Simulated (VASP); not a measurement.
Level of theory: PBE GGA, VASP's PBE PAW potentials (set 64) (plane waves; VASP).

A VASP calculation is set up with these files.

POSCAR:
```
K2S
1
   -0.0000000000     3.0265654866     3.0265654866
    3.0265654866    -0.0000000000     3.0265654866
    3.0265654866     3.0265654866     0.0000000000
K S
2 1
Direct
  0.2500000000   0.2500000000   0.2500000000
  0.7500000000   0.7500000000   0.7500000000
  0.0000000000   0.0000000000   0.0000000000
```

INCAR:
```
SYSTEM=K2S
PREC=Accurate; ENCUT=500; LREAL=.FALSE.
LASPH=.TRUE.
EDIFF=1E-6; NELM=100; ALGO=Normal
ISMEAR=0; SIGMA=0.05
GGA=PE
IBRION=2; NSW=40; ISIF=3
EDIFFG=-0.02; PSTRESS=450
LWAVE=.FALSE.; LCHARG=.FALSE.
```

### KPOINTS
```
Automatic mesh
0
Gamma
6 6 6
0 0 0
```

POTCAR, in this order: K_sv S (PBE.64 set). Program: vasp_std.

The run wrote:

### OSZICAR
```
       N       E                     dE             d eps       ncg     rms          rms(c)
DAV:   1     0.174112611932E+03    0.17411E+03   -0.12084E+04   512   0.138E+03
DAV:   2     0.485223218975E+01   -0.16926E+03   -0.16650E+03   600   0.381E+02
DAV:   3    -0.680809679166E+01   -0.11660E+02   -0.11646E+02   920   0.754E+01
DAV:   4    -0.715989880717E+01   -0.35180E+00   -0.35168E+00   744   0.102E+01
DAV:   5    -0.716392283588E+01   -0.40240E-02   -0.40240E-02   856   0.111E+00    0.151E+01
DAV:   6    -0.556604298053E+01    0.15979E+01   -0.42007E+00   576   0.120E+01    0.123E+01
DAV:   7    -0.547012934409E+01    0.95914E-01   -0.17868E+00   656   0.641E+00    0.745E+00
DAV:   8    -0.550294087291E+01   -0.32812E-01   -0.52160E-01   640   0.498E+00    0.271E+00
DAV:   9    -0.547998169171E+01    0.22959E-01   -0.16796E-01   624   0.254E+00    0.709E-01
DAV:  10    -0.548273141938E+01   -0.27497E-02   -0.10568E-02   616   0.695E-01    0.716E-01
DAV:  11    -0.548205028482E+01    0.68113E-03   -0.31939E-03   752   0.419E-01    0.795E-02
DAV:  12    -0.548205026790E+01    0.16917E-07   -0.24679E-04   696   0.114E-01    0.967E-03
DAV:  13    -0.548205661414E+01   -0.63462E-05   -0.14635E-05   752   0.262E-02    0.141E-02
DAV:  14    -0.548205836919E+01   -0.17551E-05   -0.31191E-06   552   0.146E-02    0.150E-02
DAV:  15    -0.548205946437E+01   -0.10952E-05   -0.20411E-06   528   0.102E-02    0.374E-03
DAV:  16    -0.548205947576E+01   -0.11398E-07   -0.50277E-08   616   0.200E-03
   1 F= 0.10091294E+02 E0= 0.10091294E+02  d E =0.100913E+02
```

File OUTCAR:
```
------------------------ aborting loop because EDIFF is reached ----------------------------------------
  FORCE on cell =-STRESS in cart. coord.  units (eV):
  Direction    XX          YY          ZZ          XY          YZ          ZX
  --------------------------------------------------------------------------------------
  Total       15.5348191     15.5348191     15.5348191      0.0000000      0.0000000      0.0000000
  in kB      448.8865163    448.8865163    448.8865163      0.0000000      0.0000000      0.0000000
  external PRESSURE =      -1.1134837 kB  Pullay stress =     450.0000000 kB
  volume of cell :       55.45
      direct lattice vectors                 reciprocal lattice vectors
     0.000000000  3.026565487  3.026565487    -0.165203761  0.165203761  0.165203761
     3.026565487  0.000000000  3.026565487     0.165203761 -0.165203761  0.165203761
     3.026565487  3.026565487  0.000000000     0.165203761  0.165203761 -0.165203761
  FREE ENERGIE OF THE ION-ELECTRON SYSTEM (eV)
  ---------------------------------------------------
  free  energy   TOTEN  =        -5.4820594758 eV

  energy  without entropy=       -5.4820594758  energy(sigma->0) =       -5.48205948
  enthalpy is  TOTEN    =        10.0912944242 eV   P V=       15.5733539000

 reached required accuracy - stopping structural energy minimisation
```
(Selected blocks of OUTCAR.)

The compound is K2S in the antifluorite structure. It was relaxed first under an external pressure of 45 GPa.
